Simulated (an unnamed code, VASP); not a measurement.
**Cross-check of AlP between VASP and the unnamed code**

Aim: how closely do two programs agree when they are given the same cell, functional and k mesh? The cell is generated by rule, not measured, and may not be a known phase. The structure shown is the end of the unnamed-code relaxation below.

Calculated with the unnamed code; plane waves, with VASP 6.6.1 beside it; LDA.

The structure was built from a prototype and need not be the compound's stable phase.

**1. The starting structure**

The structure is tetragonal, space group I-4m2 (No. 119). Conventional cell: a = 3.974 Å, b = 3.974 Å, c = 5.229 Å, α = 90.00°, β = 90.00°, γ = 90.00°. Nearest to Al lie 4 P at 2.38 Å. Nearest to P lie 4 Al at 2.38 Å. Farther neighbours are not listed.

Structure file:

```cif
data_structure
_symmetry_space_group_name_H-M 'P 1'
_symmetry_Int_Tables_number 1
_cell_length_a 3.9740
_cell_length_b 3.9740
_cell_length_c 5.2287
_cell_angle_alpha 90.000
_cell_angle_beta 90.000
_cell_angle_gamma 90.000
_cell_volume 82.58
loop_
_atom_site_label
_atom_site_type_symbol
_atom_site_fract_x
_atom_site_fract_y
_atom_site_fract_z
_atom_site_occupancy
Al1 Al 0.00000 0.00000 0.00000 1
Al2 Al 0.50000 0.50000 0.50000 1
P3 P 0.50000 0.00000 0.25000 1
P4 P 0.00000 0.50000 0.75000 1
```

**2. The unnamed code: relaxation, LDA**

The unnamed code runs on its default PAW (the set named soft_2) files.

This run makes the geometry at which the two programs are then compared.

The input, input.yaml:

```yaml
crystal:
  lattice:
    - [3.974, 0.0, 0.0]
    - [0.0, 3.974, 0.0]
    - [0.0, 0.0, 5.4329407122]
  atoms:
    - { symbol: Al, position: [0.0, 0.0, 0.0] }
    - { symbol: P, position: [0.5, 0.0, 0.25] }
    - { symbol: Al, position: [0.5, 0.5, 0.5] }
    - { symbol: P, position: [0.0, 0.5, 0.75] }
kpoints:
  mp_grid: { grid: [6, 6, 4] }
scf:
  occupations: { method: fixed }
  max_iter: 120
hamiltonian:
  xc: lda
output: {}
relax:
  f_tol: 0.01
  max_steps: 40
  cell: { fix: [a, b, angles] }
```

Command:

```sh
dft run input.yaml --threads 4 --pin off --max-ram 10240MiB --backend cpu --events-out ev --progress --plain --runs-dir out
```

Numbers of over 12 decimals in the logs are rounded to 6 here.

The log of the run:

```text
Engine: dft, aarch64-unknown-linux-gnu
Pseudopotentials: kind: paw
Pseudopotential: Al, paw, valence charge 3, recommended cutoff 420 eV (normal), Al.paw
Pseudopotential: P, paw, valence charge 5, recommended cutoff 420 eV (normal), P.paw
Functional definition: SPW92
  exchange = slater_x
  correlation = pw_c
Crystal: 4 atoms, lattice volume = 85.801 Å³
Basis set: ecut = 420 eV, 1651 PW (Γ)
Bands: 12, of which v1, the nominal top of the filled ones, is band 8 counted from 1 (7 counted from 0)
Symmetry: 16 space group operations
Space group: I-4m2 (ITA 119), of the structure as read, at distance tolerance 4.4e-5 Å
k-points: 30 of 144 (time reversal used)
Non-local potential: Al, projectors of the file, l = 0: 2, l = 1: 2, l = 2: 1
Non-local potential: P, projectors of the file, l = 0: 2, l = 1: 2, l = 2: 2
PAW form: soft (Blöchl's): semilocal exchange-correlation on the pseudo side does not see the compensation charge
PAW frozen core: Al, regenerated for the run's functional, and the local potential with it (the file was generated under x = pbe(κ = 0.804, μ = 0.219515), c = pbe(β = 0.066725))
PAW frozen core: P, regenerated for the run's functional, and the local potential with it (the file was generated under x = pbe(κ = 0.804, μ = 0.219515), c = pbe(β = 0.066725))
PAW one-centre angular grid: Al, 110 points (default); XC on 64 Gauss nodes
PAW one-centre angular grid: P, 110 points (default); XC on 64 Gauss nodes
Initial density: superposition of atomic densities (neutral atoms: chi_scale 0, normalization atom), corrected by the library's trained network
Initial wavefunctions: pseudopotential atomic-orbital guess
Functional: x = slater, c = lda
SCF iter   1: F=—  HF=-2479.974960 eV  |F-HF|=—  |Δ(HF+E_count)|=         —  Δρ=4.42e-3  dr2=1.89e-2  ethr=1.77e-3  ⟨swp⟩=5.7  Hψ=2286  notcnv=0  defer=53
preconditioner: auto → none  [insulator: Δε(μ)=1.289 eV  Ē_g=8.176 eV  n_scr=14 (ndim 8)  ℏωp=16.0 eV  f_vac=0.000  ε∞_Penn≈4.8]
SCF iter   2: F=—  HF=-2479.970194 eV  |F-HF|=—  |Δ(HF+E_count)|=   4.77e-3  Δρ=1.96e-3  dr2=2.09e-3  ethr=1.18e-4  ⟨swp⟩=2.8  Hψ=829  notcnv=0  defer=60
SCF iter   3: F=—  HF=-2479.969767 eV  |F-HF|=—  |Δ(HF+E_count)|=   4.26e-4  Δρ=6.14e-4  dr2=2.91e-4  ethr=1.30e-5  ⟨swp⟩=3.0  Hψ=651  notcnv=0  defer=60
SCF iter   4: F=—  HF=-2479.969714 eV  |F-HF|=—  |Δ(HF+E_count)|=   5.38e-5  Δρ=3.47e-5  dr2=7.65e-7  ethr=1.82e-6  ⟨swp⟩=2.2  Hψ=548  notcnv=0  defer=54
SCF iter   5: F=—  HF=-2479.969712 eV  |F-HF|=—  |Δ(HF+E_count)|=   1.17e-6  Δρ=7.65e-6  dr2=4.43e-8  ethr=4.78e-9  ⟨swp⟩=3.0  Hψ=693  notcnv=0  defer=50
SCF iter   6: F=-2479.969712 eV  HF=-2479.969712 eV  |F-HF|=7.56e-10  |Δ(HF+E_count)|=   1.21e-8  Δρ=8.33e-7  dr2=8.97e-10  ethr=2.77e-10  ⟨swp⟩=3.0  Hψ=1456  notcnv=0
SCF 1 converged in 6 iterations: F = -2479.969712 eV  dr2 = 8.97e-10
  greatest PAW one-centre occupation: 0.776 electrons in one spin orbital (limit 2), on the P atom at site 3 (counted from 0), in its partial waves of l = 0
relax step   1: F+E_penalty+E_count = -2479.96971234 eV  Δ(F+E_penalty+E_count) = +0.000e0 eV  max|allowed force component| = 4.250e-17 eV/Å  Δτ_max = 0.0000 Å  P = -5.294 GPa  Ω = 85.801 Å³  fix = [a, b, alpha, beta, gamma]  reactions: a -5.963, b -5.963 GPa  (6 SCF iters, dr2 threshold 1.00e-7 eV, accepted)
[...]
relax step   2: F+E_penalty+E_count = -2480.00885813 eV  Δ(F+E_penalty+E_count) = -3.915e-2 eV  max|allowed force component| = 1.839e-16 eV/Å  Δτ_max = 0.0000 Å  P = -3.161 GPa  Ω = 83.185 Å³  energy of the carried Pulay correction = +6.603e-4 eV  fix = [a, b, alpha, beta, gamma]  reactions: a -4.368, b -4.368 GPa  (5 SCF iters, dr2 threshold 4.00e-7 eV, accepted)
[...]
relax step   3: F+E_penalty+E_count = -2480.01041757 eV  Δ(F+E_penalty+E_count) = -1.559e-3 eV  max|allowed force component| = 1.795e-16 eV/Å  Δτ_max = 0.0000 Å  P = -2.623 GPa  Ω = 82.576 Å³  energy of the carried Pulay correction = +8.171e-4 eV  fix = [a, b, alpha, beta, gamma]  reactions: a -3.941, b -3.941 GPa  (4 SCF iters, dr2 threshold 4.00e-7 eV, accepted)
[...]
relax step   4: F+E_penalty+E_count = -2480.00985421 eV  Δ(F+E_penalty+E_count) = +5.634e-4 eV  max|allowed force component| = 1.813e-16 eV/Å  Δτ_max = 0.0000 Å  P = -2.634 GPa  Ω = 82.576 Å³  fix = [a, b, alpha, beta, gamma]  reactions: a -3.945, b -3.945 GPa  stress off target by 1.09e-2 GPa on what of the cell is left free  SCF on the basis re-selected at this cell (its energy is not comparable with the rows above)  (4 SCF iters)
basis re-selected at this cell: Δ(F+E_penalty+E_count) = +5.634e-4 eV, ΔP = -0.011 GPa vs the last step (what re-selecting the basis moved, of the pressure what is left beyond the Pulay correction that the steps carried, after the strain that the cell walked since its last selection, with what the two solves' SCF thresholds leave and, on support functions, any second-order correction that the steps lacked; it is no measure of the basis error at this ecutwfc). The dense FFT grid was sized anew with the basis: this SCF ran on 27×27×36 points, the steps before it on 27×27×40, so part of this shift can come from that change (see relax.cell in the input reference). [rest of the remark cut]
SCF converged after 4 iterations
Free energy (F): -2480.009854 eV
Harris-Foulkes:  -2480.009854 eV  (|F-HF|=1.41e-11)
Internal energy: -2480.009854 eV  (E = F + TS)
E sigma→0 (E₀):  -2480.009854 eV
Fermi energy:    4.938848 eV
--- Per-component energies (eV) ---
  E_band       = 5.007564
  E_kinetic    = 187.059754
  E_local      = -169.664225  (includes V_loc(G=0)·N_el)
  E_nonlocal   = 92.870060
  E_hartree    = 49.889279
  E_xc         = -200.965234
  E_vxc        = -180.256509  (∫ρ·V_xc dr)
  E_paw        = -1966.938142  (= ΣΔE_a)
  E_vpaw       = -24.780031  (= ΣTr[D̂ρ^β])
  E_aug_tail   = -0.000001  (compensation charges beyond the density's cutoff)
  E_ewald      = -472.607482
  E_core_change = 0.346136  (= ΣΔE_core)
  E_smearing   = -0.000000  (= −TS)
  E_closure    = 0.000000  (closes the sum)
  Σ components = -2480.009854   (vs F -2480.009854, Δ=0.00e0)
--- Forces (eV/Å), atoms counted from 1 ---
  atom   1  Al    -0.00000000     0.00000000     0.00000000
  atom   2  P      0.00000000     0.00000000     0.00000000
  atom   3  Al    -0.00000000     0.00000000     0.00000000
  atom   4  P      0.00000000    -0.00000000     0.00000000
  max |Σ_I F_I| component: 1.77e-16 eV/Å
--- Stress (GPa, compression-positive) ---
       -3.945382       0.000000       0.000000
        0.000000      -3.945382      -0.000000
       -0.000000      -0.000000      -0.010927
  P = ⅓ Tr σ = -2.6339 GPa (-26.339 kbar)
--- Relaxed structure (3 steps of the walk, 3 accepted, 1 SCFs on fresh bases) ---
  F+E_penalty+E_count = -2480.00985421 eV   max|allowed force component| = 1.813e-16 eV/Å   (the final SCF, on the basis selected at the relaxed cell)
  cell:  # Å, volume = 82.5759 Å³
    - [3.974, 0.0, 0]
    - [0.0, 3.974, 0]
    - [0, 0, 5.228747]
  atoms:
    - { symbol: Al, position: [0, 0, 0] }
    - { symbol: P, position: [0.5, 0, 0.250000] }
    - { symbol: Al, position: [0.5, 0.5, 0.500000] }
    - { symbol: P, position: [0, 0.5, 0.750000] }
```

Run time: 2.7 s. Hardware: 4 threads of Arm Neoverse V2, shared host; peak memory 0.37 GiB.

**3. VASP: single point, LDA**

The same cell, functional (in two slightly different forms) and mesh now go to VASP, with its own data sets.

Lines of VASP's logs that name or quote its potential files are left out.

The input, INCAR:

```
SYSTEM = AlP
PREC = Accurate
ENCUT = 500
EDIFF = 1E-06
NELM = 120
ISMEAR = 0
SIGMA = 0.01
LREAL = .FALSE.
ALGO = Normal
GGA = PW92
NBANDS = 14
LORBIT = 11
LWAVE = .FALSE.
LCHARG = .FALSE.
ISIF = 2
LASPH = .TRUE.
GGA_COMPAT = .FALSE.
EFERMI = MIDGAP
```

The input, POSCAR:

```
AlP
1.0
    3.9740000000      0.0000000000      0.0000000000
    0.0000000000      3.9740000000      0.0000000000
    0.0000000000      0.0000000000      5.2287472406
Al P
2 2
Direct
    0.0000000000      0.0000000000      0.0000000000
    0.5000000000      0.5000000000      0.5000000000
    0.5000000000      0.0000000000      0.2500000000
    0.0000000000      0.5000000000      0.7500000000
```

The input, KPOINTS:

```
Automatic mesh
0
Gamma
6 6 4
0 0 0
```

Potentials, in the order of the species: Al and P (LDA family, release 64).

Command:

```sh
mpirun -np 1 vasp_std
```

The log of the run:

```text
[banner, memory and clock lines left out]
running    1 mpi-ranks, on    1 nodes
 distrk:  each k-point on    1 cores,    1 groups
 distr:  one band on    1 cores,    1 groups

 POSCAR found type information on POSCAR AlP
 POSCAR found :  2 types and       4 ions
|                                                                             |
|               ----> ADVICE to this user running VASP <----                  |
|                                                                             |
|     You enforced a specific xc type in the INCAR file but a different       |
|     [... a line on the potential file left out ...]
|     I HOPE YOU KNOW WHAT YOU ARE DOING!                                     |
|                                                                             |

 LDA part: xc-table for (Slater(with rela. corr.)+PW92), standard interpolation
 POSCAR, INCAR and KPOINTS ok, starting setup
 FFT: planning ... GRIDC
 FFT: planning ... GRID_SOFT
 FFT: planning ... GRID
 WAVECAR not read
 entering main loop
       N       E                     dE             d eps       ncg     rms          rms(c)
DAV:   1     0.359371543966E+02    0.35937E+02   -0.56761E+03   840   0.869E+02
DAV:   2    -0.204833872215E+02   -0.56421E+02   -0.50572E+02  1198   0.136E+02
DAV:   3    -0.235557659482E+02   -0.30724E+01   -0.30493E+01  1128   0.319E+01
DAV:   4    -0.235969100723E+02   -0.41144E-01   -0.41137E-01   984   0.471E+00
DAV:   5    -0.235977207670E+02   -0.81069E-03   -0.81063E-03  1104   0.641E-01    0.643E+00
DAV:   6    -0.228763164366E+02    0.72140E+00   -0.10788E+00   924   0.480E+00    0.401E+00
DAV:   7    -0.227528555088E+02    0.12346E+00   -0.36663E-01  1026   0.285E+00    0.184E+00
DAV:   8    -0.227431324143E+02    0.97231E-02   -0.32591E-02   966   0.988E-01    0.274E-01
DAV:   9    -0.227426507222E+02    0.48169E-03   -0.21908E-03   984   0.276E-01    0.694E-02
DAV:  10    -0.227426797852E+02   -0.29063E-04   -0.88209E-05  1082   0.578E-02    0.142E-02
DAV:  11    -0.227426796571E+02    0.12810E-06   -0.14685E-05  1002   0.200E-02    0.168E-02
DAV:  12    -0.227426788127E+02    0.84439E-06   -0.38524E-06   966   0.969E-03
   1 F= -.22742679E+02 E0= -.22742679E+02  d E =0.000000E+00
```

Parts of OUTCAR (step 3):

```text
ion  position               nearest neighbor table
   1  0.000  0.000  0.000-   3 2.38   4 2.38   4 2.38   3 2.38
   2  0.500  0.500  0.500-   3 2.38   4 2.38   3 2.38   4 2.38
   3  0.500  0.000  0.250-   1 2.38   2 2.38   2 2.38   1 2.38
   4  0.000  0.500  0.750-   1 2.38   2 2.38   1 2.38   2 2.38

  LATTYP: Found a simple tetragonal cell.
 ALAT       =     3.9740000000
 C/A-ratio  =     1.3157391144

 Subroutine GETGRP returns: Found  8 space group operations
 (whereof  8 operations were pure point group operations)

The static configuration has the point symmetry D_2d.

 Found     30 irreducible k-points:

   k-points           NKPTS =     30   k-points in BZ     NKDIM =     30   number of bands    NBANDS=     14

   dimension x,y,z NGX =    30 NGY =   30 NGZ =   40
   dimension x,y,z NGXF=    60 NGYF=   60 NGZF=   80

   ENCUT  =  500.0 eV  36.75 Ry    6.06 a.u.   7.25  7.25  9.53*2*pi/ulx,y,z

   NELECT =      16.0000    total number of electrons

 k-points in reciprocal lattice and weights: Automatic mesh
   0.00000000  0.00000000  0.00000000       0.007
   0.16666667  0.00000000  0.00000000       0.028
   0.33333333  0.00000000  0.00000000       0.028
   0.50000000  0.00000000  0.00000000       0.014
   0.16666667  0.16666667  0.00000000       0.028
   0.33333333  0.16666667  0.00000000       0.056
   0.50000000  0.16666667  0.00000000       0.028
   0.33333333  0.33333333  0.00000000       0.028
   0.50000000  0.33333333  0.00000000       0.028
[...]
0.50000000  0.33333333  0.50000000       0.028
   0.50000000  0.50000000  0.50000000       0.007

 average (electrostatic) potential at core
       1 -73.4712       2 -73.4712       3 -83.9069       4 -83.9069

 E-fermi :   5.0569

 k-point     1 :       0.0000    0.0000    0.0000
  band No.  band energies     occupation
    ...
      4       1.9247      2.00000
      5       1.9247      2.00000
      6       4.2349      2.00000
      7       4.2349      2.00000
      8       4.5344      2.00000
      9       5.5794      0.00000
     10       6.2285      0.00000
     11       7.2900      0.00000
     12       8.7448      0.00000
     13       8.8411      0.00000
    ...

 k-point     2 :       0.1667    0.0000    0.0000
  band No.  band energies     occupation
    ...
      4       1.2457      2.00000
      5       2.0890      2.00000
      6       3.0379      2.00000
      7       4.0453      2.00000
      8       4.1419      2.00000
      9       6.0185      0.00000
     10       7.4682      0.00000
     11       8.0253      0.00000
     12       8.9059      0.00000
     13       9.0162      0.00000
    ...

 k-point     3 :       0.3333    0.0000    0.0000
  band No.  band energies     occupation
    ...
      4       0.9955      2.00000
      5       1.3456      2.00000
      6       2.5497      2.00000
      7       2.9238      2.00000
      8       3.7951      2.00000
      9       6.6843      0.00000
     10       8.2444      0.00000
     11       9.4737      0.00000
     12       9.5133      0.00000
     13      10.0856      0.00000
    ...

  Total       -2.0339395     -2.0339395     -0.0041393      0.0000000      0.0000000      0.0000000
  in kB      -39.4634663    -39.4634663     -0.0803125      0.0000000      0.0000000      0.0000000
  external PRESSURE =     -26.3357484 kB  Pullay stress =       0.0000000 kB

  energy-cutoff  :      500.00
  volume of cell :       82.58
      direct lattice vectors                 reciprocal lattice vectors
     3.974000000  0.000000000  0.000000000     0.251635632  0.000000000  0.000000000
     0.000000000  3.974000000  0.000000000     0.000000000  0.251635632  0.000000000
     0.000000000  0.000000000  5.228747241     0.000000000  0.000000000  0.191250400

 POSITION                                       TOTAL-FORCE (eV/Angst)
 -----------------------------------------------------------------------------------
      0.00000      0.00000      0.00000         0.000000     -0.000000      0.000000
      1.98700      1.98700      2.61437        -0.000000      0.000000      0.000000
      1.98700      0.00000      1.30719         0.000000      0.000000      0.000000
      0.00000      1.98700      3.92156         0.000000      0.000000     -0.000000
 -----------------------------------------------------------------------------------
    total drift:                               -0.000000     -0.000000     -0.000000

  FREE ENERGIE OF THE ION-ELECTRON SYSTEM (eV)
  ---------------------------------------------------
  free  energy   TOTEN  =       -22.7426788127 eV

  energy  without entropy=      -22.7426788127  energy(sigma->0) =      -22.74267881

 total charge
# of ion       s       p       d       tot
------------------------------------------
    1        0.402   0.385   0.000   0.787
    2        0.402   0.385   0.000   0.787
    3        1.015   1.582   0.000   2.597
    4        1.015   1.582   0.000   2.597
--------------------------------------------------
tot          2.836   3.933   0.000   6.768

[... 3 further parts left out ...]
```

The run ends at a pressure of -2.63 GPa.

**4. Comparison**

Known differences besides the potentials themselves: fixed occupations in the unnamed code, narrow Gaussian smearing in VASP; the cutoff is 420 eV in the unnamed code and 500 eV in VASP; VASP's log shows a relativistic correction to its local exchange, the unnamed code's none; the unnamed code's pressure holds a Pulay correction, VASP's none. Total energies have different zeros and are not compared.

Both answers:

| quantity | unnamed code | VASP | difference |
| --- | --- | --- | --- |
| pressure (GPa) | -2.63 | -2.63 | 0.00 |
| gap on the k mesh (eV) | 1.049 | 1.045 | +0.004 |

A gap on the mesh is an upper bound, since the band edges may lie between its points.

**5. Summary of results**

```json
{
  "difference in gap on the k mesh (single point, LDA)": "0.0037 eV"
}
```

**Reading.** The difference in gap on the k mesh is 0.0037 eV (single point, LDA), within the 0.08 eV picked in this series as the mark of a large difference. Such differences can come from data sets, numerical settings and the points named under the comparisons, not from the functional's error against experiment.

[Lines on the potential files, build, host, timing and source positions are cut from VASP's logs without a mark.]

[Logs are printed without paths, hosts, clocks, repeated set-up lines and the standing remarks that a program may print on its own settings, such as how far it seeks lower states.]

[Hosts, paths, dates, database ids (printed as entryN), source tags and the programs' standing remarks are cut or masked in the printed files.]

[VASP runs that did not converge can be left out without a line of their own.]
